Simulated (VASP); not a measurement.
# Mg3Zr (Pm-3m) in VASP: a series of runs

Runs on Mg3Zr. Level: LDA. Tasks: relaxation of cell and atoms, single point.

Everything below comes from runs of VASP 6.6.1. Logs are shortened: lines on timing, memory, paths and dates and some standing lists are left out, and cuts for length are marked.

## Step 1: The cell of the first run

Symmetry: Pm-3m, No. 221, cubic system. Conventional cell: a = 4.850 Å, b = 4.850 Å, c = 4.850 Å, α = 90.00°, β = 90.00°, γ = 90.00°. Zr (site symmetry m-3m) has 6 Mg at 2.42 Å within 3.2 Å. Mg (site symmetry 4/mmm) has 2 Zr at 2.42 Å within 3.2 Å.

## Step 2: Relaxation of cell and atoms, LDA

INCAR

```
SYSTEM = Mg3Zr
PREC     = Accurate       ! precision mode
ENCUT    = 600            ! plane-wave cutoff, eV
EDIFF    = 1E-7           ! SCF threshold, eV
ISMEAR   = -1             ! smearing method
SIGMA    = 0.1            ! smearing width, eV
LREAL    = .FALSE.        ! projectors in reciprocal space
LASPH    = .TRUE.         ! aspherical terms in the spheres
NELM     = 120            ! most SCF steps
ALGO     = Normal         ! electronic algorithm
ISIF     = 3              ! what is computed and relaxed
LWAVE    = .FALSE.        ! write WAVECAR
LCHARG   = .FALSE.        ! write CHGCAR
IBRION   = 2              ! ionic algorithm
NSW      = 60             ! ionic steps
EDIFFG   = -0.03          ! ionic threshold
GGA_COMPAT= .FALSE.      
NELMIN   = 4
```

KPOINTS

```
Automatic mesh
0
G
  5 5 5
  0 0 0
```

POSCAR

```
Mg3Zr
1.0
    4.8500000000      0.0000000000      0.0000000000
    0.0000000000      4.8500000000      0.0000000000
    0.0000000000      0.0000000000      4.8500000000
Zr Mg
1 3
Direct
    0.0000000000      0.0000000000      0.0000000000
    0.5000000000      0.0000000000      0.0000000000
    0.0000000000      0.0000000000      0.5000000000
    0.0000000000      0.5000000000      0.0000000000
```

Potentials or basis: VASP PAW LDA potentials, release 64 (Zr_sv, Mg).

Launch:

```console
cat potpaw_LDA.64/Zr_sv/POTCAR potpaw_LDA.64/Mg/POTCAR > POTCAR
mpirun -np 1 vasp_std > vasp.out
```

OUTCAR:

```text
SYSTEM = Mg3Zr
   PREC = Accurate
   ENCUT = 600
   EDIFF = 1E-7
   ISMEAR = -1
   LREAL = .FALSE.
   LASPH = .TRUE.
   NELM = 120
   ISIF = 3
   IBRION = 2
   NSW = 60
   EDIFFG = -0.03
   NELMIN = 4

 ion  position               nearest neighbor table
   1  0.000  0.000  0.000-   2 2.42   3 2.42   4 2.42   3 2.42   4 2.42   2 2.42
   2  0.500  0.000  0.000-   1 2.42   1 2.42   4 3.43   3 3.43   4 3.43   3 3.43   3 3.43   4 3.43
                             3 3.43   4 3.43
   3  0.000  0.000  0.500-   1 2.42   1 2.42   4 3.43   2 3.43   2 3.43   4 3.43   4 3.43   4 3.43
                             2 3.43   2 3.43
   4  0.000  0.500  0.000-   1 2.42   1 2.42   3 3.43   3 3.43   2 3.43   2 3.43   3 3.43   3 3.43
                             2 3.43   2 3.43

  LATTYP: Found a simple cubic cell.
 ALAT       =     4.8500000000

  Lattice vectors:

 A1 = (   4.8500000000,   0.0000000000,   0.0000000000)
 A2 = (   0.0000000000,   4.8500000000,   0.0000000000)
 A3 = (   0.0000000000,   0.0000000000,   4.8500000000)

Analysis of symmetry for initial positions (statically):
=====================================================================
 Subroutine PRICEL returns:
 Original cell was already a primitive cell.

 Routine SETGRP: Setting up the symmetry group for a
 simple cubic supercell.

 Subroutine GETGRP returns: Found 48 space group operations
 (whereof 48 operations were pure point group operations)
 out of a pool of 48 trial point group operations.

The static configuration has the point symmetry O_h .

Analysis of symmetry for dynamics (positions and initial velocities):
=====================================================================
 Subroutine PRICEL returns:
 Original cell was already a primitive cell.

 Routine SETGRP: Setting up the symmetry group for a
 simple cubic supercell.

 Subroutine GETGRP returns: Found 48 space group operations
 (whereof 48 operations were pure point group operations)
 out of a pool of 48 trial point group operations.

The dynamic configuration has the point symmetry O_h .

 Subroutine INISYM returns: Found 48 space group operations
 (whereof 48 operations are pure point group operations),
 and found     1 'primitive' translations

----------------------------------------------------------------------------------------

                                     Primitive cell

  volume of cell :     114.0841

  direct lattice vectors                    reciprocal lattice vectors
     4.850000000  0.000000000  0.000000000     0.206185567  0.000000000  0.000000000
     0.000000000  4.850000000  0.000000000     0.000000000  0.206185567  0.000000000
     0.000000000  0.000000000  4.850000000     0.000000000  0.000000000  0.206185567

  length of vectors
     4.850000000  4.850000000  4.850000000     0.206185567  0.206185567  0.206185567

  position of ions in fractional coordinates (direct lattice)
     0.000000000  0.000000000  0.000000000
     0.500000000  0.000000000  0.000000000
     0.000000000  0.000000000  0.500000000
     0.000000000  0.500000000  0.000000000

  ion indices of the primitive-cell ions
   primitive index   ion index
                 1           1
                 2           2
                 3           3
                 4           4

----------------------------------------------------------------------------------------

 KPOINTS: Automatic mesh

Automatic generation of k-mesh.
 Grid dimensions read from file:
 generate k-points for:    5    5    5

 Generating k-lattice:

  Cartesian coordinates                     Fractional coordinates (reciprocal lattice)
     0.041237113  0.000000000  0.000000000     0.200000000  0.000000000  0.000000000
     0.000000000  0.041237113  0.000000000     0.000000000  0.200000000  0.000000000
     0.000000000  0.000000000  0.041237113     0.000000000  0.000000000  0.200000000

  Length of vectors
     0.041237113  0.041237113  0.041237113

  Shift w.r.t. Gamma in fractional coordinates (k-lattice)
     0.000000000  0.000000000  0.000000000

 Subroutine IBZKPT returns following result:
 ===========================================

 Found     10 irreducible k-points:

 Following reciprocal coordinates:
            Coordinates               Weight
  0.000000  0.000000  0.000000      1.000000
  0.200000  0.000000  0.000000      6.000000
  0.400000  0.000000  0.000000      6.000000
  0.200000  0.200000  0.000000     12.000000
  0.400000  0.200000  0.000000     24.000000
  0.400000  0.400000  0.000000     12.000000
  0.200000  0.200000  0.200000      8.000000
  0.400000  0.200000  0.200000     24.000000
  0.400000  0.400000  0.200000     24.000000
  0.400000  0.400000  0.400000      8.000000
   k-points           NKPTS =     10   k-points in BZ     NKDIM =     10   number of bands    NBANDS=     13
   number of dos      NEDOS =    301   number of ions     NIONS =      4
   total plane-waves  NPLWV =  64000
   dimension x,y,z NGX =    40 NGY =   40 NGZ =   40
   dimension x,y,z NGXF=    80 NGYF=   80 NGZF=   80
   ions per type =               1   3
   NGX,Y,Z   is equivalent  to a cutoff of  13.71, 13.71, 13.71 a.u.
   NGXF,Y,Z  is equivalent  to a cutoff of  27.42, 27.42, 27.42 a.u.
 SYSTEM =  Mg3Zr
   PREC   = accura    normal or accurate (medium, high low for compatibility)
   ISTART =      0    job   : 0-new  1-cont  2-samecut
   ICHARG =      2    charge: 1-file 2-atom 10-const
   ISPIN  =      1    spin polarized calculation?
   LNONCOLLINEAR =      F non collinear calculations
   LSORBIT =      F    spin-orbit coupling
   LASPH  =      T    aspherical Exc in radial PAW
   ENCUT  =  600.0 eV  44.10 Ry    6.64 a.u.   9.69  9.69  9.69*2*pi/ulx,y,z
   NELM   =    120;   NELMIN=  4; NELMDL= -5     # of ELM steps
   EDIFF  = 0.1E-06   stopping-criterion for ELM
   LREAL  =      F    real-space projection
   EDIFFG = -.3E-01   stopping-criterion for IOM
   NSW    =     60    number of steps for IOM
   IBRION =      2    ionic relax: 0-MD 1-quasi-New 2-CG
   NFREE  =      1    steps in history (QN), initial steepest desc. (CG)
   ISIF   =      3    stress and relaxation
   ISYM   =      2    0-nonsym 1-usesym 2-fastsym
   POTIM  = 0.5000    time-step for ionic-motion
   TEBEG  =    0.0;   TEEND  =   0.0 temperature during run
   PSTRESS=    0.0 pullay stress
   NELECT =      18.0000    total number of electrons
   NUPDOWN=      -1.0000    fix difference up-down
   EMIN   =  10.00;   EMAX   =-10.00  energy-range for DOS
   EFERMI =   0.00;   METHOD = LEGACY
   ISMEAR =    -1;   SIGMA  =   0.10  broadening in eV -4-tet -1-fermi 0-gaus
   EFERMI_NEDOS =   21; number of points for ismear=-14 and -15
   IALGO  =     38    algorithm
   IMIX   =      4    mixing-type and parameters
     AMIX     =   0.40;   BMIX     =  1.00
     AMIX_MAG =   1.60;   BMIX_MAG =  1.00
  volume/ion in A,a.u.               =      28.52       192.47
  Fermi-wavevector in a.u.,A,eV,Ry     =   0.884621  1.671691 10.647299  0.782554
  Thomas-Fermi vector in A             =   2.005546
   LORBIT       =      0    0 simple, 1 ext, 2 COOP (PROOUT), +10 PAW based schemes
   GGA     = CA    functional components
   LHFCALC =     F    Hartree Fock is set to
   AEXX    =    0.0000 exact exchange contribution
   IVDW    =     0    specifies the selected vdW correction
   LEPSILON=     F    determine dielectric tensor
   LRPA    =     F    only Hartree local field effects (RPA)
 conjugate gradient relaxation of ions
 non-spin polarized calculation
  energy-cutoff  :      600.00
  volume of cell :      114.08
 maximum number of plane-waves:      3819
 NGX is ok and might be reduce to    40
   NGX = 19   NGY = 19   NGZ = 19

--------------------------------------- Ionic step        1  -------------------------------------------

 number of electron      18.0000000 magnetization

 Free energy of the ion-electron system (eV)
  ---------------------------------------------------
  ext. energy  EPLUGINS =         0.00000000
  ---------------------------------------------------
  free energy    TOTEN  =        -6.24293192 eV

  energy without entropy =       -6.05525041  energy(sigma->0) =       -6.14909116

------------------------ aborting loop because EDIFF is reached ----------------------------------------

  FORCE on cell =-STRESS in cart. coord.  units (eV):
  Direction    XX          YY          ZZ          XY          YZ          ZX
  --------------------------------------------------------------------------------------
  -------------------------------------------------------------------------------------
  Total       10.7273096     10.7273096     10.7273096      0.0000000      0.0000000     -0.0000000
  in kB      150.6524442    150.6524442    150.6524442      0.0000000      0.0000000     -0.0000000
  external PRESSURE =     150.6524442 kB  Pullay stress =       0.0000000 kB
[... 23 lines left out ...]
  energy  without entropy=       -6.0552504093  energy(sigma->0) =       -6.14909116

--------------------------------------- Ionic step        2  -------------------------------------------

 number of electron      18.0000000 magnetization

 E-fermi :   0.2536     XC(G=0):  -6.9830

 val. band max:        0.1886564109   @ k =   0.4000   0.0000   0.0000
 cond. band min:       0.2865290510   @ k =   0.4000   0.2000   0.0000
 fundamental gap:      0.0978726401
 Fermi energy:         0.2535607899

 k-point     1 :       0.0000    0.0000    0.0000
  band No.  band energies     occupation
      1     -48.0908      2.00000
      2     -26.3662      2.00000
      3     -26.3662      2.00000
      4     -26.3662      2.00000
      5      -4.1083      2.00000
      6      -1.1837      2.00000
      7      -1.1837      2.00000
      8       0.8630      0.00450
      9       0.8630      0.00450
     10       0.8630      0.00450
     11       1.1124      0.00037
     12       1.1124      0.00037
     13       1.1124      0.00037
[... 215 lines left out ...]
  energy  without entropy=       -8.4693088924  energy(sigma->0) =       -8.61015157

--------------------------------------- Ionic step        4  -------------------------------------------

 number of electron      17.9999998 magnetization

 Free energy of the ion-electron system (eV)
  ---------------------------------------------------
  ext. energy  EPLUGINS =         0.00000000
  ---------------------------------------------------
  free energy    TOTEN  =        -8.76647635 eV

  energy without entropy =       -8.47939787  energy(sigma->0) =       -8.62293711

 E-fermi :  -0.1849     XC(G=0):  -6.5406

 val. band max:       -0.2112676611   @ k =   0.4000   0.4000   0.2000
 cond. band min:      -0.1802162534   @ k =   0.4000   0.2000   0.0000
 fundamental gap:      0.0310514078
 Fermi energy:        -0.1849054025

 k-point     1 :       0.0000    0.0000    0.0000
  band No.  band energies     occupation
      1     -48.8525      2.00000
      2     -27.0713      2.00000
      3     -27.0713      2.00000
      4     -27.0713      2.00000
      5      -4.3265      2.00000
      6      -1.6328      2.00000
      7      -1.6328      2.00000
      8       0.4133      0.00503
      9       0.4133      0.00503
     10       0.4133      0.00503
     11       0.5005      0.00211
     12       0.5005      0.00211
     13       0.5005      0.00211
[... 173 lines left out ...]
  FREE ENERGIE OF THE ION-ELECTRON SYSTEM (eV)
  ---------------------------------------------------
  free  energy   TOTEN  =        -8.7664763534 eV

  energy  without entropy=       -8.4793978746  energy(sigma->0) =       -8.62293711

 reached required accuracy - stopping structural energy minimisation
```

Run time: 2.2 min. Hardware: 1 thread of Intel Xeon (Emerald Rapids), shared host; peak memory 0.21 GiB.

Results:

```
Free energy                           : -8.7665 eV
Relaxed volume                        : 47.81 Å³/atom
Relaxed cell                          : a = 5.762 Å, b = 5.762 Å, c = 5.762 Å, α = 90.00°, β = 90.00°, γ = 90.00°
Space group after relaxing (to 0.1 Å) : Pm-3m (No. 221)
Energy gained by relaxing             : 630.9 meV/atom
Ionic steps                           : 4
Pressure after relaxing               : 0.1 GPa
Band gap on the k mesh                : zero (bands 9 and 10 overlap by 1.00 eV)
```

The path:
```tsv
step	energy change (eV)	largest force (eV/Å)	pressure (GPa)	volume (Å³)
1	0.0000	0.0000	15.07	114.08
2	-2.3209	0.0000	2.60	164.34
3	-2.5081	0.0000	0.62	183.76
4	-2.5235	0.0000	0.05	191.25
```

Final structure:
```
Zr Mg
1.0
     5.76152    0.00000    0.00000
     0.00000    5.76152    0.00000
     0.00000    0.00000    5.76152
Zr Mg
1 3
Direct
  0.00000 0.00000 0.00000
  0.50000 0.00000 0.00000
  0.00000 0.00000 0.50000
  0.00000 0.50000 0.00000
```

Levels at points of the mesh, in eV from the Fermi level:
| k point | band 5 | band 6 | band 7 | band 8 | band 9 | band 10 | band 11 | band 12 |
| --- | --- | --- | --- | --- | --- | --- | --- | --- |
| (0.00, 0.00, 0.00) | -4.14 | -1.45 | -1.45 | 0.60 | 0.60 | 0.60 | 0.69 | 0.69 |

Caveat: the volume moved by over 15 % at a fixed basis, so the end points are rough; the highest band is partly filled, so the run has too few bands.

[end of part 1 of 2]

The gap in the log of VASP goes by the Fermi energy; the results here count the filled bands.